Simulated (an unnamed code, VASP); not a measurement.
# BN: VASP beside the unnamed code

One calculation is typed for both programs; each brings its own data sets and cutoff. How far apart do they land? The cell is taken from a series of runs on this material, whose earlier steps may have relaxed or scaled it; both programs get it as it stands.

Calculated with the unnamed code; plane waves, with VASP 6.6.1 beside it; single point at HSE06.

## 1. The structure

The cell holds 2 atoms: 1 B and 1 N. Its edges and angles: a = 2.512 Å, b = 2.512 Å, c = 23.200 Å, α = 90.0°, β = 90.0°, γ = 120.0°. Vacuum lies along c.

## 2. VASP: single point, HSE06

With cell and atoms fixed, the geometry can't cause a difference; cores, projectors, grids and the points listed under the comparison can.

Lines of VASP's logs that name or quote its potential files are left out.

Input file INCAR:

```
SYSTEM = BN
PREC = Accurate
ENCUT = 520
EDIFF = 1E-06
NELM = 100
ISMEAR = 0
SIGMA = 0.01
LREAL = .FALSE.
ALGO = Normal
LHFCALC = .TRUE.
AEXX = 0.25
GGA = PE
HFSCREEN = 0.208
LASPH = .TRUE.
NBANDS = 10
PRECFOCK = Fast
LORBIT = 11
LWAVE = .FALSE.
LCHARG = .FALSE.
KPAR = 4
ISIF = 2
LDIPOL = .TRUE.
IDIPOL = 3
DIPOL = 0.5 0.5 0.5
LVHAR = .TRUE.
```

Input file POSCAR:

```
BN
1.0
    2.5119672390      0.0000000000      0.0000000000
   -1.2559836195      2.1754274424      0.0000000000
    0.0000000000      0.0000000000     23.2000000000
B N
1 1
Direct
    0.3333333333      0.6666666667      0.4999995867
    0.6666666667      0.3333333333      0.5000004133
```

Input file KPOINTS:

```
Automatic mesh
0
Gamma
9 9 1
0 0 0
```

The projector-augmented-wave data sets are B and N (PBE family, release 64).

Launch:

```sh
> mpirun -np 4 vasp_std
```

Numbers of over 12 decimals in the logs are rounded to 6 here.

Output:

```text
[banner, memory and clock lines left out]
running    4 mpi-ranks, on    1 nodes
 distrk:  each k-point on    1 cores,    4 groups
 distr:  one band on    1 cores,    1 groups

 POSCAR found type information on POSCAR B N
 POSCAR found :  2 types and       2 ions
 LDA part: xc-table for (Slater+PW92), standard interpolation
 found WAVECAR, reading the header
 POSCAR, INCAR and KPOINTS ok, starting setup
 FFT: planning ... GRIDC
 FFT: planning ... GRID_SOFT
 FFT: planning ... GRID
 reading WAVECAR
 the WAVECAR file was read successfully
 initial charge from wavefunction
 entering main loop
       N       E                     dE             d eps       ncg     rms          rms(c)
DAV:   1    -0.203994661510E+02   -0.20399E+02   -0.28845E-01   326   0.445E+00    0.481E-01
DAV:   2    -0.204006236076E+02   -0.11575E-02   -0.34427E-03   330   0.431E-01    0.315E-01
DAV:   3    -0.203998955518E+02    0.72806E-03   -0.10153E-03   336   0.202E-01    0.183E-01
DAV:   4    -0.203997504188E+02    0.14513E-03   -0.25571E-04   302   0.101E-01    0.107E-01
DAV:   5    -0.203997044510E+02    0.45968E-04   -0.36065E-05   314   0.478E-02    0.593E-02
DAV:   6    -0.203996897035E+02    0.14748E-04   -0.11652E-05   290   0.293E-02    0.317E-02
DAV:   7    -0.203996856018E+02    0.41017E-05   -0.26839E-06   324   0.149E-02    0.172E-02
DAV:   8    -0.203996845072E+02    0.10945E-05   -0.65310E-07   296   0.750E-03    0.965E-03
DAV:   9    -0.203996844666E+02    0.40635E-07   -0.25689E-07   292   0.437E-03
   1 F= -.20399684E+02 E0= -.20399684E+02  d E =-.208077E-13
```

From OUTCAR (step 2):

```text
ion  position               nearest neighbor table
   1  0.333  0.667  0.500-   2 1.45   2 1.45   2 1.45
   2  0.667  0.333  0.500-   1 1.45   1 1.45   1 1.45

  LATTYP: Found a hexagonal cell.
 ALAT       =     2.5119672390
 C/A-ratio  =     9.2357892411

 Subroutine GETGRP returns: Found 12 space group operations
 (whereof 12 operations were pure point group operations)

The static configuration has the point symmetry D_3h.

 Found     12 irreducible k-points:

   k-points           NKPTS =     12   k-points in BZ     NKDIM =     81   number of bands    NBANDS=     10

   dimension x,y,z NGX =    20 NGY =   20 NGZ =  180
   dimension x,y,z NGXF=    40 NGYF=   40 NGZF=  360

   ENCUT  =  520.0 eV  38.22 Ry    6.18 a.u.   4.67  4.67 43.14*2*pi/ulx,y,z

   NELECT =       8.0000    total number of electrons

 k-points in reciprocal lattice and weights: Automatic mesh
   0.00000000  0.00000000  0.00000000       0.012
   0.11111111  0.00000000  0.00000000       0.074
   0.22222222  0.00000000  0.00000000       0.074
   0.33333333  0.00000000  0.00000000       0.074
   0.44444444  0.00000000  0.00000000       0.074
   0.11111111  0.11111111  0.00000000       0.074
   0.22222222  0.11111111  0.00000000       0.148
   0.33333333  0.11111111  0.00000000       0.148
   0.44444444  0.11111111  0.00000000       0.074
   0.22222222  0.22222222  0.00000000       0.074
   0.33333333  0.22222222  0.00000000       0.148
   0.33333333  0.33333333  0.00000000       0.025

  exchange ACFDT corr.  =         0.00000000  see jH, gK, PRB 81, 115126

 dipolmoment           0.000000      0.000000      0.000011 electrons x Angstroem

 average (electrostatic) potential at core
       1 -33.0338       2 -66.7690

 E-fermi :  -5.4055

 k-point     1 :       0.0000    0.0000    0.0000
  band No.  band energies     occupation
      1     -24.8588      2.00000
      2     -11.1348      2.00000
      3      -7.0456      2.00000
      4      -7.0456      2.00000
      5       0.2014      0.00000
      6       0.9033      0.00000
      7       1.1221      0.00000
      8       1.7858      0.00000
      9       2.0601      0.00000
    ...

 k-point     2 :       0.1111    0.0000    0.0000
  band No.  band energies     occupation
      1     -24.6035      2.00000
      2     -10.7861      2.00000
      3      -8.0794      2.00000
      4      -7.5131      2.00000
      5       0.6054      0.00000
      6       1.2862      0.00000
      7       1.5155      0.00000
      8       2.1676      0.00000
      9       2.4560      0.00000
    ...

 k-point     3 :       0.2222    0.0000    0.0000
  band No.  band energies     occupation
      1     -23.8654      2.00000
      2     -10.4499      2.00000
      3      -9.7696      2.00000
      4      -8.5161      2.00000
      5       1.7713      0.00000
      6       2.4102      0.00000
      7       2.6910      0.00000
      8       3.2840      0.00000
      9       3.6242      0.00000
    ...

  Total       -0.7880121     -0.7880121     -0.0172485      0.0000000     -0.0000000      0.0000000
  in kB       -9.9585688     -9.9585688     -0.2179799      0.0000000     -0.0000000      0.0000000
  external PRESSURE =      -6.7117058 kB  Pullay stress =       0.0000000 kB

  energy-cutoff  :      520.00
  volume of cell :      126.78
      direct lattice vectors                 reciprocal lattice vectors
     2.511967239  0.000000000  0.000000000     0.398094364  0.229839888  0.000000000
    -1.255983620  2.175427442  0.000000000     0.000000000  0.459679776  0.000000000
     0.000000000  0.000000000 23.200000000     0.000000000  0.000000000  0.043103448

 POSITION                                       TOTAL-FORCE (eV/Angst)
 -----------------------------------------------------------------------------------
     -0.00000      1.45028     11.59999         0.000000      0.000000      0.000000
      1.25598      0.72514     11.60001         0.000000      0.000000      0.000000
 -----------------------------------------------------------------------------------
    total drift:                               -0.000001      0.000000     -0.002663

  FREE ENERGIE OF THE ION-ELECTRON SYSTEM (eV)
  ---------------------------------------------------
  free  energy   TOTEN  =       -20.3996844666 eV

  energy  without entropy=      -20.3996844666  energy(sigma->0) =      -20.39968447

 vacuum level on the upper side and lower side of the slab         1.156         1.155

 total charge
# of ion       s       p       d       tot
------------------------------------------
    1        0.746   1.399   0.000   2.144
    2        1.227   2.802   0.000   4.029
--------------------------------------------------
tot          1.973   4.201   0.000   6.174

[... 3 further parts left out ...]
```

The gap is read on the k-mesh alone, so it is an upper bound where the band edges lie off the mesh. The k-mesh is coarse for exact exchange; levels may shift by about 0.1 eV on a finer one. The PAW data sets were made with PBE, which is usual practice but a small mismatch for other functionals.

## 3. The unnamed code: single point, HSE06

The unnamed code runs on its default PAW (the set named soft_2) files.

The same cell, functional and mesh now go to the unnamed code, which takes its cutoff from its data sets.

Input file input.yaml:

```yaml
crystal:
  lattice:
    - [2.511967239, 0.0, 0.0]
    - [-1.2559836195, 2.1754274424, 0.0]
    - [0.0, 0.0, 23.2]
  atoms:
    - { symbol: B, position: [0.3333333333, 0.6666666667, 0.4999995867] }
    - { symbol: "N", position: [0.6666666667, 0.3333333333, 0.5000004133] }
  periodic: [true, true, false]
kpoints:
  mp_grid: { grid: [9, 9, 1] }
  band_path:
    path: [[0.0, 0.0, 0.0], [0.5, 0.0, 0.0], [0.3333333333, 0.3333333333, 0.0]]
    npoints: 1
hamiltonian:
  xc: hse06
scf:
  occupations: { method: fixed }
  n_extra_bands: 4
  convergence: { dr2_threshold: 1.0e-10 }
output:
  eigenvalues: true
  write_density: true
  write_potential: true
  elf: true
  volumetric_format: npy
```

Launch:

```sh
> dft run input.yaml --threads 3 --pin off --max-ram 92160MiB --backend cuda --events-out ev --progress --plain --runs-dir out --devices 1 --max-vram 13GiB
```

Output:

```text
Warning: the atoms were moved onto the symmetric positions of the space group found under crystal.symmetry.tolerance 1.0e-5 (fractional; no operation is sought that the atoms, as they stand in a round, miss by more than twice it, and no atom is moved by as much as it), and the run uses the moved positions. Before a round's move an operation carried an atom to 1.92e-5 Å from where it should land, the largest such dist [...]
scf.n_extra_bands = 4 over 4 filled bands (N_el = 8.0): the run solves 8 bands
GPUs: using 1 of 1 available (devices: 1).
Engine: dft, x86_64-unknown-linux-gnu
Pseudopotentials: kind: paw
Pseudopotential: B, paw, valence charge 3, recommended cutoff 420 eV (normal), B.paw
Pseudopotential: N, paw, valence charge 5, recommended cutoff 420 eV (normal), N.paw
Functional definition: HSE06
  parameter a = 0.25
  parameter omega = 0.11/bohr
  exchange = pbe_x - a*pbe_x_sr(omega) + a*exact_x_sr(omega)
  correlation = pbe_c
davidson cushion auto → on  (no smearing: the cushion is to keep the highest requested band from converging to the state above it; pin scf.eigensolver.cushion to override)
device memory: the entry about to start is reckoned to put 0.9 GiB on a device that reports 44.6 GiB free (of which the cap on the GPU budget leaves the run 13.0 GiB)
GPU FFT provider: cuFFT
GPU libraries: cuBLAS 13.8.2, cuFFT 12.4.0, cuSOLVER 12.3.4
Crystal: 2 atoms, lattice volume = 126.779 Å³
Basis set: ecut = 420 eV, 2471 PW (Γ)
Bands: 8, of which v1, the nominal top of the filled ones, is band 4 counted from 1 (3 counted from 0)
Symmetry: 12 space group operations
Space group: P-6m2 (ITA 187), of the structure as read, at distance tolerance 5.0e-5 Å
k-points: 12 of 81 (time reversal used)
Non-local potential: B, projectors of the file, l = 0: 2, l = 1: 2, l = 2: 1
Non-local potential: N, projectors of the file, l = 0: 2, l = 1: 2, l = 2: 1
PAW form: soft (Blöchl's): semilocal exchange-correlation on the pseudo side does not see the compensation charge
PAW frozen core: B, regenerated for the run's functional, and the local potential with it (the file was generated under x = pbe(κ = 0.804, μ = 0.219515), c = pbe(β = 0.066725))
PAW frozen core: N, regenerated for the run's functional, and the local potential with it (the file was generated under x = pbe(κ = 0.804, μ = 0.219515), c = pbe(β = 0.066725))
PAW one-centre angular grid: B, 110 points (default); XC on 64 Gauss nodes
PAW one-centre angular grid: N, 110 points (default); XC on 64 Gauss nodes
Initial density: superposition of atomic densities (neutral atoms: chi_scale 0, normalization atom), corrected by the library's trained network
[...]
preconditioner: auto → none  [insulator: Δε(μ)=4.563 eV  Ē_g=15.779 eV  n_scr=12 (ndim 8)  ℏωp=9.3 eV  f_vac=0.814]
SCF iter   2: F=-542.426603 eV  HF=-542.426325 eV  |F-HF|=2.78e-4  |Δ(HF+E_count)|=   6.64e-4  Δρ=7.36e-4  dr2=3.14e-4  ethr=2.14e-5  ⟨swp⟩=4.7  Hψ=335  notcnv=0  defer=23
SCF 1 stopped early in 2 iterations: F = -542.426603 eV  dr2 = 3.14e-4
  greatest PAW one-centre occupation: 0.796 electrons in one spin orbital (limit 2), on the N atom at site 1 (counted from 0), in its partial waves of l = 0
device memory: the entry about to start is reckoned to put 1.6 GiB on a device that reports 44.8 GiB free (of which the cap on the GPU budget leaves the run 13.0 GiB)
GPU FFT provider: cuFFT
GPU libraries: cuBLAS 13.8.2, cuFFT 12.4.0, cuSOLVER 12.3.4
Initial density: handed on by an earlier stage of this run
Initial wavefunctions: those handed on with the density
GPU buffer pool allocated for 51840 grid points (all kernels)
GPU transforms: local potential and band sums: pruned to the plane-wave sphere, on 18×18×160
Functional: x = pbe(κ = 0.804, μ = 0.219515) + 0.25 (exact − pbe) at short range (hse, ω = 0.207870 Å⁻¹), c = pbe(β = 0.066725); HSE06 as pw.x's `hse` composes it (authors' and Libxc's form: `xc: wpbeh`)
Exchange kernel: α = 0.2500, screened, ω = 0.2079 Å⁻¹, Wigner–Seitz truncation, v(0) = 1046.4955 eV·Å³, q-mesh 9×9×1, nearest image of the exchange supercell L = 22.61 Å, pair-density grid 15×15×120, without the augmentation charges, whose exchange is taken in its separable form by FFT convolution over the k-point mesh (sized by the pseudopotential files, 15×15×160 at the most), smooth part of the exact exchange by density-matrix convolution in up to 2.59 GiB of GPU memory as planned if the GPU has room (build and FFT work areas not counted)
Frozen-core exchange: fock
SCF iter   1: F=—  HF=-542.528081 eV  |F-HF|=—  |Δ(HF+E_count)|=         —  Δρ=3.01e-3  dr2=7.79e-3  ethr=3.92e-5  ⟨swp⟩=8.9  Hψ=584  notcnv=0
preconditioner: auto → none  [insulator: Δε(μ)=5.632 eV  Ē_g=17.695 eV  n_scr=12 (ndim 8)  ℏωp=9.3 eV  f_vac=0.816]
SCF iter   2: F=—  HF=-542.525755 eV  |F-HF|=—  |Δ(HF+E_count)|=   2.33e-3  Δρ=1.44e-3  dr2=1.29e-3  ethr=3.92e-5  ⟨swp⟩=3.2  Hψ=317  notcnv=0
SCF iter   3: F=—  HF=-542.528454 eV  |F-HF|=—  |Δ(HF+E_count)|=   2.70e-3  Δρ=6.86e-4  dr2=5.38e-4  ethr=1.23e-5  ⟨swp⟩=4.2  Hψ=330  notcnv=0  defer=2
iter 4 solved again at ethr=3.78e-8 eV; its pass at ethr=6.48e-6 eV (dr2=3.02e-6 eV) is discarded
SCF iter   4: F=—  HF=-542.528301 eV  |F-HF|=—  |Δ(HF+E_count)|=   1.54e-4  Δρ=8.36e-5  dr2=1.25e-5  ethr=3.78e-8  ⟨swp⟩=5.0  Hψ=743  notcnv=0  defer=7
eigensolver tolerance schedule calibrated: the retry pair's looser diagonalisation under-reported the residual by θ = 0.26 (0.12/decade); ethr = c·dr2/N_el runs at the constant in force after the calibration composes with the one it found (an armed cap, an earlier calibration), c = 7.4e-2
SCF iter   5: F=—  HF=-542.528355 eV  |F-HF|=—  |Δ(HF+E_count)|=   5.47e-5  Δρ=1.02e-4  dr2=1.10e-5  ethr=3.76e-8  ⟨swp⟩=6.1  Hψ=452  notcnv=0  defer=18
SCF iter   6: F=-542.528352 eV  HF=-542.528352 eV  |F-HF|=2.64e-7  |Δ(HF+E_count)|=   3.61e-6  Δρ=7.91e-6  dr2=5.17e-7  ethr=3.76e-8  ⟨swp⟩=5.5  Hψ=422  notcnv=0  defer=31
SCF 2 stopped early in 6 iterations: F = -542.528352 eV  dr2 = 5.17e-7
  greatest PAW one-centre occupation: 0.798 electrons in one spin orbital (limit 2), on the N atom at site 1 (counted from 0), in its partial waves of l = 0
hybrid outer 1: dexx = +3.231e-3 eV, tail = 6.40e-6 eV
GPU FFT provider: cuFFT
GPU libraries: cuBLAS 13.8.2, cuFFT 12.4.0, cuSOLVER 12.3.4
GPU buffer pool allocated for 51840 grid points (all kernels)
GPU transforms: local potential and band sums: pruned to the plane-wave sphere, on 18×18×160
Exchange kernel: α = 0.2500, screened, ω = 0.2079 Å⁻¹, Wigner–Seitz truncation, v(0) = 1046.4955 eV·Å³, q-mesh 9×9×1, nearest image of the exchange supercell L = 22.61 Å, pair-density grid 15×15×120, without the augmentation charges, whose exchange is taken in its separable form by FFT convolution over the k-point mesh (sized by the pseudopotential files, 15×15×160 at the most), smooth part of the exact exchange by density-matrix convolution in up to 2.59 GiB of GPU memory as planned if the GPU has room (build and FFT work areas not counted)
Frozen-core exchange: fock
SCF iter   1: F=—  HF=-542.528393 eV  |F-HF|=—  |Δ(HF+E_count)|=         —  Δρ=1.64e-5  dr2=1.35e-7  ethr=4.00e-7  ⟨swp⟩=5.4  Hψ=362  notcnv=0
preconditioner: auto → none  [insulator: Δε(μ)=5.689 eV  Ē_g=17.749 eV  n_scr=12 (ndim 8)  ℏωp=9.3 eV  f_vac=0.819]
SCF iter   2: F=—  HF=-542.528393 eV  |F-HF|=—  |Δ(HF+E_count)|=   1.35e-7  Δρ=5.81e-6  dr2=2.45e-8  ethr=1.54e-9  ⟨swp⟩=5.2  Hψ=414  notcnv=0  defer=40
SCF iter   3: F=—  HF=-542.528393 eV  |F-HF|=—  |Δ(HF+E_count)|=   1.69e-7  Δρ=1.99e-6  dr2=2.37e-9  ethr=1.64e-10  ⟨swp⟩=5.2  Hψ=424  notcnv=0  defer=42
iter 4 solved again at ethr=1.76e-12 eV; its pass at ethr=2.89e-11 eV (dr2=1.40e-10 eV) is discarded
SCF iter   4: F=—  HF=-542.528393 eV  |F-HF|=—  |Δ(HF+E_count)|=   4.77e-9  Δρ=5.18e-7  dr2=2.08e-10  ethr=1.76e-12  ⟨swp⟩=4.2  Hψ=728  notcnv=0  defer=28
SCF iter   5: F=-542.528393 eV  HF=-542.528393 eV  |F-HF|=5.68e-13  |Δ(HF+E_count)|=  5.76e-10  Δρ=7.35e-8  dr2=3.64e-11  ethr=1.76e-12  ⟨swp⟩=5.2  Hψ=405  notcnv=0  defer=42
SCF 3 converged in 5 iterations: F = -542.528393 eV  dr2 = 3.64e-11
hybrid outer 2: dexx = +8.724e-8 eV, tail = 1.75e-9 eV, Δε = 1.44e-3 eV (about 2.66e-5 eV left of the loop's levels)
device memory: the entry about to start is reckoned to put 0.4 GiB on a device that reports 41.7 GiB free (of which the cap on the GPU budget leaves the run 13.0 GiB)
NSCF: frozen V_eff on 3 k-points
WARN: The output density's exchange-correlation potential varies sharply where the density is thin. Do not read a vacuum level from v_tot or v_xc, or from such a field of the output density. On a cell that repeats whose density bears no net charge and no dipole along the vacuum's axis use v_es (v_loc + v_h of the components); under efield.dipole_correction with no amplitude use v_es + v_field, which holds any externa [...]
hybrid SCF converged: 2 outer / 11 inner (+2 warm-up), last move |dexx| = 8.72e-8 eV, tail = 1.75e-9 eV
Stability not checked: this state was not tested for a lower state beside it, because the functional holds exact exchange (a hybrid, or Hartree-Fock), whose exchange loop this test does not read (fock_operator; see scf.lower_state_search)
Free energy (F): -542.528393 eV
Frozen-core exchange: fock
Harris-Foulkes:  -542.528393 eV  (|F-HF|=5.68e-13)
Internal energy: -542.528393 eV  (E = F + TS)
E sigma→0 (E₀):  -542.528393 eV
Fermi energy:    -6.595060 eV
--- Per-component energies (eV) ---
  E_band       = -115.630788
  E_kinetic    = 182.790648
  E_local      = -5819.965703  (includes V_loc(G=0)·N_el)
  E_nonlocal   = 56.703841
  E_hartree    = 2807.105591
  E_xc         = -74.444469
  E_vxc        = -91.438237  (∫ρ·V_xc dr)
  E_exx        = -19.327775  (= α·E_x^exact, valence–valence)
  E_paw        = -205.062203  (= ΣΔE_a)
  E_vpaw       = -19.276977  (= ΣTr[D̂ρ^β])
  E_aug_tail   = 0.000099  (compensation charges beyond the density's cutoff)
  E_ewald      = 2529.706282
  E_core_change = -0.034703  (= ΣΔE_core)
  E_smearing   = -0.000000  (= −TS)
  E_closure    = -0.000000  (closes the sum)
  Σ components = -542.528393   (vs F -542.528393, Δ=0.00e0)
--- Band table (eV; the first three rows and the last of 12) ---
  k-point 0: bands = ["-25.9958", "-12.2754", "-8.1959", "-8.1959", "-0.9048", "-0.1259", "0.5137", "0.8264"]
  k-point 1: bands = ["-25.7409", "-11.9264", "-9.2284", "-8.6628", "-0.5002", "0.2547", "0.9085", "1.2079"]
  k-point 2: bands = ["-25.0039", "-11.5962", "-10.9095", "-9.6657", "0.6648", "1.3664", "2.0807", "2.3219"]
  k-point 11: bands = ["-22.0774", "-15.2010", "-14.5556", "-6.5951", "-0.5223", "6.9879", "8.2509", "9.2238"]
  the weakly bound empty levels are not read free of the cell's end (exact_exchange)
```

The job ended after 19 s (1 × NVIDIA H100 80GB HBM3 (shared by up to 6 runs) with 3 threads of AMD EPYC 7R13 (Zen 3), shared host; peak memory 1.4 GiB).

In the SCF lines HF is the Harris–Foulkes energy and dr2 the Hartree energy of the density residual, in eV; the loop may stop once dr2 is under the threshold and the program's other checks hold. Hψ counts applications of the Hamiltonian.

## 4. Comparison

Known differences besides the PAW data sets themselves: exact exchange at q = 0 is treated differently, which shows on coarse meshes; VASP keeps PBE cores, the unnamed code makes them for the functional; fixed occupations in the unnamed code, narrow Gaussian smearing in VASP; the unnamed code cuts the interaction across the vacuum, VASP repeats the sheet with a dipole correction; the cutoff is 420 eV in the unnamed code and 520 eV in VASP; VASP takes a coarser grid for exact exchange (PRECFOCK = Fast). Total energies have different zeros and are not compared.

Compared:

```
              quantity  unnamed  VASP  difference
gap on the k mesh (eV)   5.690  5.654      +0.036
```

## 5. Outcome

```
difference in gap on the k mesh (single point, HSE06) : 0.036 eV
```

In words: The difference in gap on the k mesh is 0.036 eV (single point, HSE06), within the 0.08 eV picked in this series as the mark of a large difference. Differences of this kind measure data sets and numerical settings, not the functional's error against experiment.

[Lines on the potential files, build, host, timing and source positions are cut from VASP's logs without a mark.]

[Logs are printed without paths, hosts, clocks, repeated set-up lines and the standing remarks that a program may print on its own settings, such as how far it seeks lower states.]

[Hosts, paths, dates, database ids (printed as entryN), source tags and the programs' standing remarks are cut or masked in the printed files.]
